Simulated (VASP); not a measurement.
## Pt: which input changes matter

Which changes to a sound input spoil a run on Pt, which are harmless, and which give a warning? All runs use PBE. The start is a cell from a database of measured crystal structures.

Calculated with VASP 6.6.1; PBE; plane waves and PAW (Pt).

## Step 1: The starting structure

It takes space group Fm-3m (No. 225, cubic). The conventional cell has a = 3.922 Å, b = 3.922 Å, c = 3.922 Å, α = 90.00°, β = 90.00°, γ = 90.00°. Nearest to Pt lie 12 Pt at 2.77 Å.

## Step 2: Reference run

A single point writes out density, ELF and potential. PBE, the usual starting point, adds the gradient of the density.

The input, INCAR:

```
SYSTEM = Pt
PREC = Accurate
ENCUT = 400
EDIFF = 1E-06
NELM = 100
ISMEAR = -1
SIGMA = 0.05
LREAL = .FALSE.
ALGO = Normal
GGA = PE
NBANDS = 11
LASPH = .TRUE.
LORBIT = 11
LWAVE = .FALSE.
LCHARG = .TRUE.
ISIF = 2
LELF = .TRUE.
LVHAR = .TRUE.
```

The input, POSCAR:

```
Pt
1.0
    0.0000000000      1.9609000000      1.9609000000
    1.9609000000      0.0000000000      1.9609000000
    1.9609000000      1.9609000000      0.0000000000
Pt
1
Direct
    0.0000000000      0.0000000000      0.0000000000
```

The input, KPOINTS:

```
Automatic mesh
0
Gamma
10 10 10
0 0 0
```

Potentials, in the order of the species: Pt (PBE family, release 64).

Command:

```
mpirun -np 2 vasp_std
```

What it wrote:

```text
[banner, memory and clock lines left out]
running    2 mpi-ranks, on    1 nodes
 distrk:  each k-point on    2 cores,    1 groups
 distr:  one band on    1 cores,    2 groups

 POSCAR found type information on POSCAR Pt
 POSCAR found :  1 types and       1 ions
 LDA part: xc-table for (Slater+PW92), standard interpolation
|                                                                             |
|           W    W    AA    RRRRR   N    N  II  N    N   GGGG   !!!           |
|           W    W   A  A   R    R  NN   N  II  NN   N  G    G  !!!           |
|           W    W  A    A  R    R  N N  N  II  N N  N  G       !!!           |
|           W WW W  AAAAAA  RRRRR   N  N N  II  N  N N  G  GGG   !            |
|           WW  WW  A    A  R   R   N   NN  II  N   NN  G    G                |
|           W    W  A    A  R    R  N    N  II  N    N   GGGG   !!!           |
|                                                                             |
|     The number of bands has been changed from the values supplied in        |
|     The orbitals not found in the WAVECAR file will be initialized with     |
|     random numbers, which is usually adequate. For correlated               |
|     calculations, however, you should redo the groundstate calculation.     |
|     I found NBANDS = 11. Now, NBANDS = 12.                                  |
|                                                                             |

 POSCAR, INCAR and KPOINTS ok, starting setup
 FFT: planning ... GRIDC
 FFT: planning ... GRID_SOFT
 FFT: planning ... GRID
 WAVECAR not read
 entering main loop
       N       E                     dE             d eps       ncg     rms          rms(c)
DAV:   1     0.319892933955E+02    0.31989E+02   -0.45546E+03  1168   0.622E+02
DAV:   2    -0.598899435524E+01   -0.37978E+02   -0.36579E+02  1384   0.149E+02
DAV:   3    -0.644419379622E+01   -0.45520E+00   -0.45394E+00  1360   0.152E+01
DAV:   4    -0.644614215342E+01   -0.19484E-02   -0.19482E-02  1396   0.117E+00
DAV:   5    -0.644615773752E+01   -0.15584E-04   -0.15583E-04  1388   0.933E-02    0.130E+01
DAV:   6    -0.611458376012E+01    0.33157E+00   -0.69165E-01  1276   0.632E+00    0.687E+00
DAV:   7    -0.607623181493E+01    0.38352E-01   -0.12915E-01  1352   0.267E+00    0.254E+00
DAV:   8    -0.607292400765E+01    0.33078E-02   -0.45930E-03  1272   0.547E-01    0.509E-01
DAV:   9    -0.607279037564E+01    0.13363E-03   -0.50211E-05  1412   0.606E-02    0.436E-02
DAV:  10    -0.607279397659E+01   -0.36010E-05   -0.23291E-06  1416   0.115E-02    0.167E-03
DAV:  11    -0.607279402313E+01   -0.46538E-07   -0.53931E-08   724   0.187E-03
   1 F= -.60727940E+01 E0= -.60668322E+01  d E =-.119236E-01
```

It took 4 s on 2 MPI ranks of Intel Xeon Platinum 8559C (Emerald Rapids), shared host; peak memory 0.2 GiB.

Lines that name or quote the potential files are left out of all logs, and their timing lines are given in words.

From OUTCAR (step 2):

```text
ion  position               nearest neighbor table
   1  0.000  0.000  0.000-

  LATTYP: Found a face centered cubic cell.
 ALAT       =     3.9218000000

 Subroutine GETGRP returns: Found 48 space group operations
 (whereof 48 operations were pure point group operations)

The static configuration has the point symmetry O_h .

 Found     47 irreducible k-points:

   k-points           NKPTS =     47   k-points in BZ     NKDIM =     47   number of bands    NBANDS=     12

   dimension x,y,z NGX =    18 NGY =   18 NGZ =   18
   dimension x,y,z NGXF=    36 NGYF=   36 NGZF=   36

   ENCUT  =  400.0 eV  29.40 Ry    5.42 a.u.   4.52  4.52  4.52*2*pi/ulx,y,z

   NELECT =      10.0000    total number of electrons

 k-points in reciprocal lattice and weights: Automatic mesh
   0.00000000  0.00000000  0.00000000       0.001
   0.10000000  0.00000000  0.00000000       0.008
   0.20000000  0.00000000  0.00000000       0.008
   0.30000000  0.00000000  0.00000000       0.008
   0.40000000  0.00000000  0.00000000       0.008
   0.50000000  0.00000000  0.00000000       0.004
   0.10000000  0.10000000  0.00000000       0.006
   0.20000000  0.10000000  0.00000000       0.024
   0.30000000  0.10000000  0.00000000       0.024
[...]
-0.30000000  0.40000000  0.20000000       0.024
  -0.30000000  0.50000000  0.20000000       0.012

 average (electrostatic) potential at core
       1 -62.8912

 E-fermi :  11.2842

 k-point     1 :       0.0000    0.0000    0.0000
  band No.  band energies     occupation
    ...
      2       7.4812      2.00000
      3       7.4812      2.00000
      4       7.4812      2.00000
      5       9.6351      2.00000
      6       9.6351      2.00000
      7      25.9079      0.00000
      8      30.8721      0.00000
      9      30.8721      0.00000
     10      30.8721      0.00000
     11      36.2143      0.00000
    ...

 k-point     2 :       0.1000    0.0000    0.0000
  band No.  band energies     occupation
    ...
      2       7.3139      2.00000
      3       7.6313      2.00000
      4       7.6313      2.00000
      5       9.5581      2.00000
      6       9.5581      2.00000
      7      26.5075      0.00000
      8      29.1061      0.00000
      9      31.4829      0.00000
     10      31.4829      0.00000
     11      37.8097      0.00000
    ...

 k-point     3 :       0.2000    0.0000    0.0000
  band No.  band energies     occupation
    ...
      2       7.0628      2.00000
      3       7.8617      2.00000
      4       7.8617      2.00000
      5       9.5889      2.00000
      6       9.5889      2.00000
      7      26.1844      0.00000
      8      27.6240      0.00000
      9      33.1072      0.00000
     10      33.1072      0.00000
     11      35.3017      0.00000
    ...

  Total        0.9163651      0.9163651      0.9163651     -0.0000000     -0.0000000     -0.0000000
  in kB       97.3605030     97.3605030     97.3605030     -0.0000000     -0.0000000     -0.0000000
  external PRESSURE =      97.3605030 kB  Pullay stress =       0.0000000 kB

  energy-cutoff  :      400.00
  volume of cell :       15.08
      direct lattice vectors                 reciprocal lattice vectors
     0.000000000  1.960900000  1.960900000    -0.254984956  0.254984956  0.254984956
     1.960900000  0.000000000  1.960900000     0.254984956 -0.254984956  0.254984956
     1.960900000  1.960900000  0.000000000     0.254984956  0.254984956 -0.254984956

 POSITION                                       TOTAL-FORCE (eV/Angst)
 -----------------------------------------------------------------------------------
      0.00000      0.00000      0.00000         0.000000      0.000000      0.000000
 -----------------------------------------------------------------------------------
    total drift:                                0.000000      0.000000      0.000000

  FREE ENERGIE OF THE ION-ELECTRON SYSTEM (eV)
  ---------------------------------------------------
  free  energy   TOTEN  =        -6.0727940231 eV

  energy  without entropy=       -6.0608704445  energy(sigma->0) =       -6.06683223

 total charge
# of ion       s       p       d       tot
------------------------------------------
    1        0.636   0.615   8.047   9.298

[... 3 further parts left out ...]
```

The k-mesh is coarse for a metal. At this level the cell is under a pressure of 9.7 GPa, so at these settings it is away from equilibrium.

This step gave:

```yaml
scf_cycles: 11
electrons: 10
bands: 12
irreducible_k_points: 47
symmetry_operations: 48
free_energy_toten: -6.073 eV
energy_at_zero_smearing: -6.067 eV
fermi_energy: 11.28 eV
pressure: 9.736 GPa
metallic: yes
```

ELF in the ac plane of the conventional cell at fractional y = 0.000, with atoms of Pt within 0.2 Å of it. It is the smooth field of the valence electrons, not physical close to the nuclei.

Values, 14 rows by 14 columns, each cell a mean:
```
0.01 0.03 0.18 0.34 0.28 0.20 0.15 0.14 0.17 0.23 0.32 0.28 0.10 0.01
0.08 0.13 0.26 0.33 0.27 0.22 0.20 0.19 0.21 0.24 0.30 0.31 0.20 0.10
0.28 0.30 0.33 0.31 0.28 0.27 0.28 0.28 0.27 0.28 0.30 0.32 0.31 0.28
0.33 0.31 0.30 0.30 0.31 0.33 0.34 0.33 0.33 0.32 0.31 0.30 0.30 0.32
0.22 0.23 0.25 0.30 0.33 0.26 0.18 0.16 0.20 0.29 0.32 0.28 0.24 0.23
0.16 0.18 0.23 0.31 0.30 0.13 0.03 0.02 0.06 0.20 0.33 0.27 0.21 0.17
0.13 0.16 0.22 0.33 0.28 0.08 0.01 0.08 0.02 0.16 0.33 0.28 0.19 0.14
0.14 0.17 0.23 0.32 0.28 0.10 0.01 0.01 0.03 0.18 0.34 0.28 0.20 0.15
0.19 0.21 0.24 0.30 0.31 0.20 0.10 0.08 0.13 0.26 0.33 0.27 0.22 0.20
0.28 0.27 0.28 0.30 0.32 0.31 0.28 0.28 0.30 0.33 0.31 0.28 0.27 0.28
0.33 0.33 0.32 0.31 0.30 0.30 0.32 0.33 0.31 0.30 0.30 0.31 0.33 0.34
0.16 0.20 0.29 0.32 0.28 0.24 0.23 0.22 0.23 0.25 0.30 0.33 0.26 0.18
0.02 0.06 0.20 0.33 0.27 0.21 0.17 0.16 0.18 0.23 0.31 0.30 0.13 0.03
0.08 0.02 0.16 0.33 0.28 0.19 0.14 0.13 0.16 0.22 0.33 0.28 0.08 0.01
```
Columns run along a (3.9 Å), rows up along c (3.9 Å), edges of the conventional cell, whose origin can differ from the input's. Atoms in or near the plane, at fractional coordinates: Pt at (0.00, 0.00), Pt at (0.50, 0.50).

Valence density in the ac plane of the conventional cell at fractional y = 0.000, with atoms of Pt within 0.2 Å of it. It is the smooth field of the valence electrons, not physical close to the nuclei.

Ten even steps from '0' (0.1 e/Å³) to '9' (3.6 e/Å³), each cell a mean:
```
87420000001358
65310000000245
32100000000123
11000122110001
00001345421000
00012577641000
00013689752000
00013588742000
00002456531000
00001233210000
21100011100012
54210000000134
76410000001257
97520000001368
```
Columns run along a (3.9 Å), rows up along c (3.9 Å), edges of the conventional cell, whose origin can differ from the input's. Atoms in or near the plane, at fractional coordinates: Pt at (0.00, 0.00), Pt at (0.50, 0.50).

Electrostatic potential energy in the ac plane of the conventional cell at fractional y = 0.000, with atoms of Pt within 0.2 Å of it. With pseudopotentials it is smooth inside the atoms' cores, unlike the true potential.

Ten even steps from '0' (-69 eV) to '9' (3 eV), each cell a mean:
```
00369999998520
12479999999632
45799999999865
88999766789998
99997432358999
99985200137999
99984100026999
99985200036999
99996321247999
99998654579999
67899988899976
23589999999743
01379999998520
00269999998410
```
Columns run along a (3.9 Å; values clipped at the 3rd and 97th percentile), rows up along c (3.9 Å), edges of the conventional cell, whose origin can differ from the input's. Atoms in or near the plane, at fractional coordinates: Pt at (0.00, 0.00), Pt at (0.50, 0.50).

The pressure is 9.74 GPa and the largest force 0.000 eV/Å, so the cell is not at a minimum at these settings.

## Step 3: Total energy, forces and stress (PBE), changed input

A single point gives energy, forces and stress at these settings. Some settings are moved from the usual, to see what they do.

Edit INCAR of step 2 so:

```diff
@@ -14,5 +14,6 @@
 LWAVE = .FALSE.
-LCHARG = .TRUE.
+LCHARG = .FALSE.
+KPAR = 2
 ISIF = 2
-LELF = .TRUE.
-LVHAR = .TRUE.
+ISYM = 1
+NELECT = 9.9
```

POSCAR is that of step 2.

KPOINTS is that of step 2.

Command:

```
mpirun -np 2 vasp_std
```

What it wrote:

```text
[banner, memory and clock lines left out]
running    2 mpi-ranks, on    1 nodes
 distrk:  each k-point on    1 cores,    2 groups
 distr:  one band on    1 cores,    1 groups

 POSCAR found type information on POSCAR Pt
 POSCAR found :  1 types and       1 ions
 LDA part: xc-table for (Slater+PW92), standard interpolation
 POSCAR, INCAR and KPOINTS ok, starting setup
 FFT: planning ... GRIDC
 FFT: planning ... GRID_SOFT
 FFT: planning ... GRID
 WAVECAR not read
 entering main loop
       N       E                     dE             d eps       ncg     rms          rms(c)
DAV:   1     0.271837350477E+02    0.27184E+02   -0.39852E+03  1122   0.589E+02
DAV:   2    -0.724893776325E+01   -0.34433E+02   -0.32761E+02  1193   0.150E+02
DAV:   3    -0.766224925604E+01   -0.41331E+00   -0.41207E+00  1193   0.150E+01
DAV:   4    -0.766390741874E+01   -0.16582E-02   -0.16580E-02  1214   0.113E+00
DAV:   5    -0.766392098594E+01   -0.13567E-04   -0.13566E-04  1199   0.935E-02BRMIX: very serious problems
 the old and the new charge density differ
 old charge density:    10.00000 new    9.90000
BRMIX: very serious problems
 the old and the new charge density differ
 old charge density:    10.00000 new    9.90000
    0.127E+01
DAV:   6    -0.723449386281E+01    0.42943E+00   -0.10255E+00  1091   0.799E+00    0.650E+00
DAV:   7    -0.719703908311E+01    0.37455E-01   -0.13560E-01  1193   0.289E+00    0.265E+00
DAV:   8    -0.719405947728E+01    0.29796E-02   -0.29901E-03  1133   0.449E-01    0.647E-01
DAV:   9    -0.719386815172E+01    0.19133E-03   -0.70186E-05  1178   0.632E-02    0.569E-02
DAV:  10    -0.719387113638E+01   -0.29847E-05   -0.12506E-06  1213   0.108E-02    0.228E-03
DAV:  11    -0.719387115360E+01   -0.17225E-07   -0.20518E-07   628   0.359E-03
   1 F= -.71938712E+01 E0= -.71864036E+01  d E =-.149352E-01
```

Elapsed: 3.8 s, on 2 MPI ranks; peak memory 0.22 GiB; 5.8 s of CPU time.

Parts of OUTCAR (step 3):

```text
NELECT = 9.9

 ion  position               nearest neighbor table
   1  0.000  0.000  0.000-

The static configuration has the point symmetry O_h .

 Found     47 irreducible k-points:

   k-points           NKPTS =     47   k-points in BZ     NKDIM =     47   number of bands    NBANDS=     11

 E-fermi :  11.1429

 k-point     1 :       0.0000    0.0000    0.0000
  band No.  band energies     occupation
    ...
      2       7.4323      2.00000
      3       7.4323      2.00000
      4       7.4323      2.00000
      5       9.5689      2.00000
      6       9.5689      2.00000
      7      25.9827      0.00000
      8      30.9484      0.00000
      9      30.9484      0.00000
     10      30.9484      0.00000
     11      36.3323      0.00000

 k-point     2 :       0.1000    0.0000    0.0000
  band No.  band energies     occupation
    ...
      2       7.2684      2.00000
      3       7.5815      2.00000
      4       7.5815      2.00000
      5       9.4934      2.00000
      6       9.4934      2.00000
      7      26.5767      0.00000
      8      29.1851      0.00000
      9      31.5551      0.00000
     10      31.5551      0.00000
     11      37.8945      0.00000

  Total       -1.0078678     -1.0078678     -1.0078678     -0.0000000      0.0000000      0.0000000
  in kB     -107.0823277   -107.0823277   -107.0823277     -0.0000000      0.0000000      0.0000000
  external PRESSURE =    -107.0823277 kB  Pullay stress =       0.0000000 kB

 POSITION                                       TOTAL-FORCE (eV/Angst)
 -----------------------------------------------------------------------------------
      0.00000      0.00000      0.00000         0.000000      0.000000      0.000000
 -----------------------------------------------------------------------------------
    total drift:                                0.000000     -0.000000     -0.000000

  FREE ENERGIE OF THE ION-ELECTRON SYSTEM (eV)
  ---------------------------------------------------
  free  energy   TOTEN  =        -7.1938711536 eV

  energy  without entropy=       -7.1789360009  energy(sigma->0) =       -7.18640358

 total charge
# of ion       s       p       d       tot
------------------------------------------
    1        0.630   0.602   7.968   9.200

[... 6 parts as in an earlier step ...]

[... 5 further parts left out ...]
```

The run converged; its settings lie outside those of the reference runs, so its numbers are set aside.

Settings moved from the usual: ISYM = 1 and NELECT = 9.9.

NELECT differs from the neutral count, so the cell is charged against a uniform background: another system, not a numerical setting.

## Step 4: Self-consistent run (PBE), changed input

This step: PBE, spin-polarised from a default ferromagnetic start; plane waves and PAW (Pt) (VASP 6.6.1).

This run is made with a changed input; what comes of it follows.

Edit INCAR of step 3 so:

```diff
@@ -4,3 +4,3 @@
 EDIFF = 1E-06
-NELM = 100
+NELM = 79
 ISMEAR = -1
@@ -17,3 +17,3 @@
 ISIF = 2
-ISYM = 1
-NELECT = 9.9
+ISPIN = 2
+NUPDOWN = 40
```

POSCAR is that of step 3.

KPOINTS is that of step 3.

Command:

```
mpirun -np 2 vasp_std
```

What it wrote:

```text
[banner, memory and clock lines left out]
running    2 mpi-ranks, on    1 nodes
[...]
|                                                                             |
|           W    W    AA    RRRRR   N    N  II  N    N   GGGG   !!!           |
|           W    W   A  A   R    R  NN   N  II  NN   N  G    G  !!!           |
|           W    W  A    A  R    R  N N  N  II  N N  N  G       !!!           |
|           W WW W  AAAAAA  RRRRR   N  N N  II  N  N N  G  GGG   !            |
|           WW  WW  A    A  R   R   N   NN  II  N   NN  G    G                |
|           W    W  A    A  R    R  N    N  II  N    N   GGGG   !!!           |
|                                                                             |
|     You requested a magnetic or noncollinear calculation, but did not       |
|     specify the initial magnetic moment with the MAGMOM tag. Note that      |
|     a default of 40 will be used for all atoms. This ferromagnetic          |
|     setup may break the symmetry of the crystal, in particular it may       |
|     rule out finding an antiferromagnetic solution. Thence, we              |
|     recommend setting the initial magnetic moment manually or verifying     |
|     carefully that this magnetic setup is desired.                          |
|                                                                             |

 LDA part: xc-table for (Slater+PW92), standard interpolation
 POSCAR, INCAR and KPOINTS ok, starting setup
[...]
entering main loop
       N       E                     dE             d eps       ncg     rms          rms(c)
```

Wall time 4.6 min (2 MPI ranks).

The run was cut off at its time limit.

The fault in the input: moment fixed beyond the electrons at hand (ISPIN = 2 and NUPDOWN = 40). NUPDOWN must fit the electron count.

(Part 1 of 3 ends here.)

[Lines on the potential files, build, host, timing and source positions are cut from VASP's logs without a mark.]

[Logs are printed without paths, hosts, clocks, repeated set-up lines and the standing remarks that a program may print on its own settings, such as how far it seeks lower states.]

[Hosts, paths, dates, database ids (printed as entryN), source tags and the programs' standing remarks are cut or masked in the printed files.]

[A measured line is paired with the nearest computed mode of its activity, which favours agreement.]

[In band tables of VASP the shares of atoms and orbitals are scaled to a sum of 1 inside the atoms' spheres.]
